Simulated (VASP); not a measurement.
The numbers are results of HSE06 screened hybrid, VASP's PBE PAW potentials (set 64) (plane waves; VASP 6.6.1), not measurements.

VASP ran on this input.

File KPOINTS:
```
Automatic mesh
0
Gamma
8 8 8
0 0 0
```

### INCAR
```
! general
SYSTEM   = LiH
PREC     = Accurate
ENCUT    = 520
LREAL    = .FALSE.
LASPH    = .TRUE.
ISYM     = 3

! electronic loop
EDIFF    = 1E-6
NELM     = 60
ALGO     = Normal

! smearing
ISMEAR   = 0
SIGMA    = 0.05

! functional
GGA      = PE
LHFCALC  = .TRUE.
AEXX     = 0.25
HFSCREEN = 0.2
PRECFOCK = Fast

! ions
ISIF     = 2

! output
LWAVE    = .FALSE.
LCHARG   = .FALSE.
```

POSCAR:
```
LiH
1
    0.0000000000     1.9789920469     1.9789920469
    1.9789920469     0.0000000000     1.9789920469
    1.9789920469     1.9789920469     0.0000000000
Li H
1 1
Direct
  0.0000000000   0.0000000000   0.0000000000
  0.5000000000   0.5000000000   0.5000000000
```

POTCAR, in this order: Li_sv H (PBE.64 set). Program: vasp_std. Read from the step before: WAVECAR.

The run wrote:

### OUTCAR
```
 ion  position               nearest neighbor table
   1  0.000  0.000  0.000-
   2  0.500  0.500  0.500-
  LATTYP: Found a face centered cubic cell.
 ALAT       =     3.9579840938
 Subroutine PRICEL returns:
 Original cell was already a primitive cell.
 Subroutine GETGRP returns: Found 48 space group operations
The static configuration has the point symmetry O_h .
The dynamic configuration has the point symmetry O_h .
 Subroutine INISYM returns: Found 48 space group operations
 Subroutine IBZKPT returns following result:
 Found     29 irreducible k-points:

 Following reciprocal coordinates:
            Coordinates               Weight
  0.000000  0.000000  0.000000      1.000000
  0.125000  0.000000  0.000000      8.000000
  0.250000  0.000000  0.000000      8.000000
  0.375000  0.000000  0.000000      8.000000
  0.500000  0.000000  0.000000      4.000000
  0.125000  0.125000  0.000000      6.000000
  0.250000  0.125000  0.000000     24.000000
  0.375000  0.125000  0.000000     24.000000
  0.500000  0.125000  0.000000     24.000000
 -0.375000  0.125000  0.000000     24.000000
 -0.250000  0.125000  0.000000     24.000000
 -0.125000  0.125000  0.000000     12.000000
  0.250000  0.250000  0.000000      6.000000
  0.375000  0.250000  0.000000     24.000000
  0.500000  0.250000  0.000000     24.000000
 -0.375000  0.250000  0.000000     24.000000
 -0.250000  0.250000  0.000000     12.000000
  0.375000  0.375000  0.000000      6.000000
  0.500000  0.375000  0.000000     24.000000
 -0.375000  0.375000  0.000000     12.000000
  0.500000  0.500000  0.000000      3.000000
  0.375000  0.250000  0.125000     24.000000
  0.500000  0.250000  0.125000     48.000000
 -0.375000  0.250000  0.125000     24.000000
  0.500000  0.375000  0.125000     24.000000
 -0.375000  0.375000  0.125000     48.000000
 -0.250000  0.375000  0.125000     24.000000
 -0.375000  0.500000  0.125000     12.000000
 -0.250000  0.500000  0.250000      6.000000
 Subroutine IBZKPT_HF returns following result:
   k-points           NKPTS =     29   k-points in BZ     NKDIM =    512   number of bands    NBANDS=      6
   number of dos      NEDOS =    301   number of ions     NIONS =      2
   total plane-waves  NPLWV =  13824
   dimension x,y,z NGX =    24 NGY =   24 NGZ =   24
   dimension x,y,z NGXF=    48 NGYF=   48 NGZF=   48
   ions per type =               1   1
   PREC   = accura    normal or accurate (medium, high low for compatibility)
   ISTART =      1    job   : 0-new  1-cont  2-samecut
   ICHARG =      0    charge: 1-file 2-atom 10-const
   ISPIN  =      1    spin polarized calculation?
   LNONCOLLINEAR =      F non collinear calculations
   LSORBIT =      F    spin-orbit coupling
   INIWAV =      1    electr: 0-lowe 1-rand  2-diag
   ENCUT  =  520.0 eV  38.22 Ry    6.18 a.u.   5.20  5.20  5.20*2*pi/ulx,y,z
   NELM   =     60;   NELMIN=  2; NELMDL=  0     # of ELM steps
   EDIFF  = 0.1E-05   stopping-criterion for ELM
   LREAL  =      F    real-space projection
   NLSPLINE    = F    spline interpolate recip. space projectors
   LMAXMIX     =    2 max onsite mixed and CHGCAR
   VOSKOWN=      0    Vosko Wilk Nusair interpolation
   EDIFFG = 0.1E-04   stopping-criterion for IOM
   NSW    =      0    number of steps for IOM
   NBLOCK =      1;   KBLOCK =      1    inner block; outer block
   IBRION =     -1    ionic relax: 0-MD 1-quasi-New 2-CG
   NFREE  =      0    steps in history (QN), initial steepest desc. (CG)
   ISIF   =      2    stress and relaxation
   ISYM   =      3    0-nonsym 1-usesym 2-fastsym
   TEIN   =    0.0    initial temperature
   TEBEG  =    0.0;   TEEND  =   0.0 temperature during run
...
```

File OSZICAR:
```
       N       E                     dE             d eps       ncg     rms          rms(c)
DAV:   1    -0.679651352109E+01   -0.67965E+01   -0.11627E-01   360   0.348E+00    0.898E-02
DAV:   2    -0.679702769300E+01   -0.51417E-03   -0.11810E-03   450   0.382E-01    0.615E-02
DAV:   3    -0.679696825138E+01    0.59442E-04   -0.32873E-05   462   0.613E-02    0.382E-02
DAV:   4    -0.679695063223E+01    0.17619E-04   -0.16884E-05   420   0.342E-02    0.238E-02
DAV:   5    -0.679694754164E+01    0.30906E-05   -0.66199E-06   450   0.220E-02    0.150E-02
DAV:   6    -0.679694742421E+01    0.11743E-06   -0.18719E-06   336   0.121E-02
   1 F= -.67969474E+01 E0= -.67969474E+01  d E =-.500060E-17
```

File OUTCAR:
```
------------------------ aborting loop because EDIFF is reached ----------------------------------------
  FORCE on cell =-STRESS in cart. coord.  units (eV):
  Direction    XX          YY          ZZ          XY          YZ          ZX
  --------------------------------------------------------------------------------------
  Total        0.0645224      0.0645224      0.0645224     -0.0000000     -0.0000000     -0.0000000
  in kB        6.6689692      6.6689692      6.6689692     -0.0000000     -0.0000000     -0.0000000
  external PRESSURE =       6.6689692 kB  Pullay stress =       0.0000000 kB
  volume of cell :       15.50
      direct lattice vectors                 reciprocal lattice vectors
     0.000000000  1.978992047  1.978992047    -0.252653870  0.252653870  0.252653870
     1.978992047  0.000000000  1.978992047     0.252653870 -0.252653870  0.252653870
     1.978992047  1.978992047  0.000000000     0.252653870  0.252653870 -0.252653870
  FREE ENERGIE OF THE ION-ELECTRON SYSTEM (eV)
  ---------------------------------------------------
  free  energy   TOTEN  =        -6.7969474242 eV

  energy  without entropy=       -6.7969474242  energy(sigma->0) =       -6.79694742

  exchange ACFDT corr.  =         0.00000000  see jH, gK, PRB 81, 115126
```
(Selected blocks of OUTCAR.)

The compound is LiH in the rock salt structure. This cell is one point of a volume scan, at 0.97 of the reference volume. The cell's shape comes from a PBE relaxation.
